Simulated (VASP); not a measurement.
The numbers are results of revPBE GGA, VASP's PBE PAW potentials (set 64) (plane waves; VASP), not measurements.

VASP input:

### POSCAR
```
AlB2
1
    1.5093297419    -2.6142353289     0.0000000000
    1.5093297419     2.6142353289    -0.0000000000
    0.0000000000     0.0000000000     3.3083255691
Al B
1 2
Direct
  1.0000000000   0.0000000000   0.0000000000
  0.3333330000   0.6666670000   0.5000000000
  0.6666670000   0.3333330000   0.5000000000
```

**KPOINTS**
```
k-points along high-symmetry lines
10
Line-mode
Reciprocal
  0.000000   0.000000   0.000000 ! GAMMA
  0.000000   0.500000   0.000000 ! M

  0.000000   0.500000   0.000000 ! M
 -0.333333   0.666667   0.000000 ! K

 -0.333333   0.666667   0.000000 ! K
  0.000000   0.000000   0.000000 ! GAMMA

  0.000000   0.000000   0.000000 ! GAMMA
  0.000000   0.000000   0.500000 ! A

  0.000000   0.000000   0.500000 ! A
  0.000000   0.500000   0.500000 ! L

  0.000000   0.500000   0.500000 ! L
 -0.333333   0.666667   0.500000 ! H

 -0.333333   0.666667   0.500000 ! H
  0.000000   0.000000   0.500000 ! A

  0.000000   0.500000   0.500000 ! L
  0.000000   0.500000   0.000000 ! M

 -0.333333   0.666667   0.500000 ! H
 -0.333333   0.666667   0.000000 ! K
```

**INCAR**
```
! general
SYSTEM = AlB2
PREC   = Accurate
ENCUT  = 520
LREAL  = F
LASPH  = T
ICHARG = 11

! electronic loop
EDIFF  = 1E-7
NELM   = 100
ALGO   = Normal

! smearing
ISMEAR = 0
SIGMA  = 0.05

! functional
GGA    = RE

! output
LWAVE  = F
LCHARG = F
LORBIT = 11
```

POTCAR, in this order: Al B (PBE.64 set). Program: vasp_std. Read from the step before: CHGCAR.

The run wrote:

File OUTCAR:
```
 ion  position               nearest neighbor table
   1  0.000  0.000  0.000-   2 2.40   3 2.40   2 2.40   3 2.40   3 2.40   3 2.40   2 2.40   2 2.40
                             3 2.40   3 2.40   2 2.40   2 2.40
   2  0.333  0.667  0.500-   3 1.74   3 1.74   3 1.74   1 2.40   1 2.40   1 2.40   1 2.40   1 2.40
                             1 2.40
   3  0.667  0.333  0.500-   2 1.74   2 1.74   2 1.74   1 2.40   1 2.40   1 2.40   1 2.40   1 2.40
                             1 2.40
  LATTYP: Found a hexagonal cell.
 ALAT       =     3.0186590772
 C/A-ratio  =     1.0959586639
 Subroutine PRICEL returns:
 Original cell was already a primitive cell.
 Subroutine GETGRP returns: Found 24 space group operations
The static configuration has the point symmetry D_6h.
The dynamic configuration has the point symmetry D_6h.
 Subroutine INISYM returns: Found 24 space group operations
   k-points           NKPTS =     90   k-points in BZ     NKDIM =     90   number of bands    NBANDS=      8
   number of dos      NEDOS =    301   number of ions     NIONS =      3
   total plane-waves  NPLWV =  16128
   dimension x,y,z NGX =    24 NGY =   24 NGZ =   28
   dimension x,y,z NGXF=    48 NGYF=   48 NGZF=   56
   ions per type =               1   2
   PREC   = accura    normal or accurate (medium, high low for compatibility)
   ISTART =      0    job   : 0-new  1-cont  2-samecut
   ICHARG =     11    charge: 1-file 2-atom 10-const
...
```

File OSZICAR:
```
       N       E                     dE             d eps       ncg     rms          rms(c)
DAV:   1     0.716415393763E+01    0.71642E+01   -0.38282E+03  1472   0.864E+02
DAV:   2    -0.151158262089E+02   -0.22280E+02   -0.21205E+02  1984   0.115E+02
DAV:   3    -0.154510013781E+02   -0.33518E+00   -0.32620E+00  1928   0.160E+01
DAV:   4    -0.154523651668E+02   -0.13638E-02   -0.13638E-02  2200   0.833E-01
DAV:   5    -0.154523688040E+02   -0.36372E-05   -0.36371E-05  1944   0.346E-02
DAV:   6    -0.154523688424E+02   -0.38416E-07   -0.37478E-07  2232   0.299E-03
   1 F= -.15452369E+02 E0= -.15452108E+02  d E =-.522064E-03
```

File OUTCAR:
```
 val. band max:        9.3615315418   @ k =  -0.0741   0.1481   0.0000

 cond. band min:       9.4402791212   @ k =  -0.2593   0.5185   0.5000



 k-point     1 :       0.0000    0.0000    0.0000
  band No.  band energies     occupation
      1      -5.7400      2.00000
      2       4.7098      2.00000
      3       8.3817      2.00000
      4       8.3817      2.00000
      5       9.0801      2.00000
      6      13.3328      0.00000
      7      13.3328      0.00000
      8      16.7181      0.00000

 k-point     2 :       0.0000    0.0556    0.0000
  band No.  band energies     occupation
      1      -5.6826      2.00000
      2       4.7685      2.00000
      3       8.0384      2.00000
      4       8.2001      2.00000
      5       9.1289      2.00000
      6      13.2854      0.00000
      7      13.6255      0.00000
      8      16.8238      0.00000

 k-point     3 :       0.0000    0.1111    0.0000
  band No.  band energies     occupation
      1      -5.5105      2.00000
      2       4.9443      2.00000
      3       7.1543      2.00000
      4       7.7579      2.00000
      5       9.2817      1.99876
      6      13.1085      0.00000
      7      14.3972      0.00000
      8      17.0950      0.00000

 k-point     4 :       0.0000    0.1667    0.0000
  band No.  band energies     occupation
      1      -5.2242      2.00000
      2       5.2361      2.00000
      3       5.9866      2.00000
      4       7.2219      2.00000
      5       9.5370      0.00007
      6      12.8190      0.00000
      7      15.4694      0.00000
      8      17.2837      0.00000

 k-point     5 :       0.0000    0.2222    0.0000
  band No.  band energies     occupation
      1      -4.8248      2.00000
      2       4.7101      2.00000
      3       5.6414      2.00000
      4       6.6965      2.00000
      5       9.8876      0.00000
      6      12.4946      0.00000
      7      16.0793      0.00000
      8      16.7088      0.00000
...
```

The density is held fixed in this step, so its total energy and stress have no physical meaning.

The compound is AlB2 in the AlB2 type structure. It was relaxed first. The electron count is odd and the run is not spin-polarised, which forces a metal.
